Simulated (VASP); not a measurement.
Level of theory: PBEsol GGA, VASP's PBE PAW potentials (set 64) (plane waves; VASP 6.6.1).

VASP input:

File POSCAR:
```
BN
1.0
  1.2509423916  -2.1666959993   0.0000000000
  1.2509423916   2.1666959993   0.0000000000
  0.0000000000   0.0000000000   4.1389850559
B N
2 2
direct
  0.6666670000   0.3333330000   0.5003708925
  0.3333330000   0.6666670000   0.0003708925
  0.6666670000   0.3333330000   0.8746291075
  0.3333330000   0.6666670000   0.3746291075
```

### INCAR
```
# general
SYSTEM   =  BN
PREC     =  Accurate
ENCUT    =  620   # plane-wave cut-off (eV)
LREAL    =  .False.   # projection in real space or not
LASPH    =  .True.

# electronic loop
EDIFF    =  1E-6
NELM     =  100
ALGO     =  Normal   # blocked Davidson

# smearing
ISMEAR   =  0
SIGMA    =  0.05   # width (eV)

# functional
GGA      =  PS

# ions
IBRION   =  2   # conjugate gradients
NSW      =  40
ISIF     =  3   # ions, shape and volume
EDIFFG   =  -0.02   # ionic stop
PSTRESS  =  200

# output
LWAVE    =  .False.
LCHARG   =  .False.
```

File KPOINTS:
```
Automatic mesh
0
G
10 10 6
0 0 0
```

POTCAR, in this order: B N (PBE.64 set). Program: vasp_std.

Problem. Estimate the energy per atom (σ→0), without the pressure–volume term.

Solution. 
The energy per atom (σ→0) is -9.142 eV/atom.

### OSZICAR
```
...
DAV:   6    -0.368114960626E+02    0.18341E+01   -0.43622E+00  1684   0.187E+01    0.476E+00
DAV:   7    -0.366121250496E+02    0.19937E+00   -0.27265E-01  1624   0.558E+00    0.273E+00
DAV:   8    -0.365678978421E+02    0.44227E-01   -0.73018E-02  1528   0.245E+00    0.233E-01
DAV:   9    -0.365668519733E+02    0.10459E-02   -0.27605E-03  1728   0.602E-01    0.129E-01
DAV:  10    -0.365669246344E+02   -0.72661E-04   -0.17012E-04  1636   0.137E-01    0.227E-02
DAV:  11    -0.365669229461E+02    0.16883E-05   -0.36939E-05  1708   0.564E-02    0.115E-02
DAV:  12    -0.365669233785E+02   -0.43240E-06   -0.34953E-06  1664   0.185E-02
   1 F= -.33766146E+02 E0= -.33766146E+02  d E =-.337661E+02
```

The compound is BN in the wurtzite structure, a metastable high-pressure form. It was relaxed first under an external pressure of 20 GPa. With PSTRESS set, F and E0 in the last line of OSZICAR are enthalpies, which include the pressure–volume term; the DAV lines give the energy without it.
